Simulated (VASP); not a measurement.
EuMo: relaxation of the atoms with PBEsol

The system is EuMo.

```
Eu Mo
1.0
     3.53145    0.00000    0.00000
     0.00000    3.53145    0.00000
     0.00000    0.00000    3.53145
Eu Mo
1 1
Cartesian
  1.7657 1.7657 1.7657
  0.0000 0.0000 0.0000
```

The cell was built by a generator and needn't be a form met in nature.

```
Program                : VASP 6.6.1
Task                   : relaxation of the atoms
Functional             : PBEsol
Potentials or basis    : VASP PAW PBE potentials, release 64 (Eu, Mo_sv)
Cutoff                 : 520 eV
k mesh                 : 8 × 8 × 8
Occupations            : methfessel-paxton, width 0.1 eV
Spin                   : collinear spin, ferromagnetic start
Starting moments       : [7.0, 1.0] μB
Further INCAR settings : ALGO = Normal; EDIFF = 1e-06; IBRION = 2; EDIFFG = -0.005; NSW = 40
```

- Pressure after relaxing: -5.8 GPa
- Band gap on the k mesh: none (metal or under the smearing width)
- Net moment: 5.91 μB per cell
- Site moments: Eu +6.31; Mo -0.64 μB
- Valence electrons inside the program's atomic spheres: Eu 14.81; Mo 12.35

Final structure:
```xyz
2
Lattice="3.5314 0.0000 0.0000 0.0000 3.5314 0.0000 0.0000 0.0000 3.5314" Properties=species:S:1:pos:R:3 pbc="T T T"
Eu    1.7657    1.7657    1.7657
Mo    0.0000    0.0000    0.0000
```

Levels at points of the mesh, in eV from the Fermi level:
Spin up:
```tsv
k point	band 16	band 17	band 18	band 19	band 20	band 21	band 22	band 23
(0.00, 0.00, 0.00)	-0.50	-0.50	-0.49	0.57	0.57	0.57	3.92	3.92
(0.50, 0.00, 0.00)	-0.41	-0.41	0.16	0.86	0.94	0.94	1.60	3.03
(0.50, 0.50, 0.00)	-0.51	-0.51	-0.40	-0.39	2.12	2.49	3.06	3.06
(0.50, 0.50, 0.50)	-0.26	-0.26	-0.26	-0.25	-0.25	-0.25	2.20	2.20
```
Spin down:
```tsv
k point	band 8	band 9	band 10	band 11	band 12	band 13	band 14	band 15	band 16	band 17
(0.00, 0.00, 0.00)	-17.09	-4.69	-2.73	-2.73	0.25	0.25	0.25	3.87	3.87	3.87
(0.50, 0.00, 0.00)	-17.06	-1.64	-1.38	-1.22	0.04	0.04	0.54	1.61	2.36	3.67
(0.50, 0.50, 0.00)	-16.96	-3.03	-2.45	-1.08	-1.08	1.71	2.31	2.86	2.86	3.89
(0.50, 0.50, 0.50)	-17.72	-0.43	-0.43	-0.43	0.11	0.11	0.11	1.78	1.78	3.21
```

Run time: 3.4 min on 1 thread of Intel(R) Xeon(R) Platinum 8375C CPU @ 2.90GHz (Ice Lake), on a shared host, peak memory 0.23 GiB.

Caveat: the relaxation stopped at its first step, so nothing moved; the PAW data sets were made with another functional, which shifts forces and pressure a little; spin-orbit coupling is left out, which moves the levels of the heavy elements; without U or exact exchange the f levels are misplaced, which can close gaps and shift moments and volumes. The state reached can hang on the start; a lower one may exist.
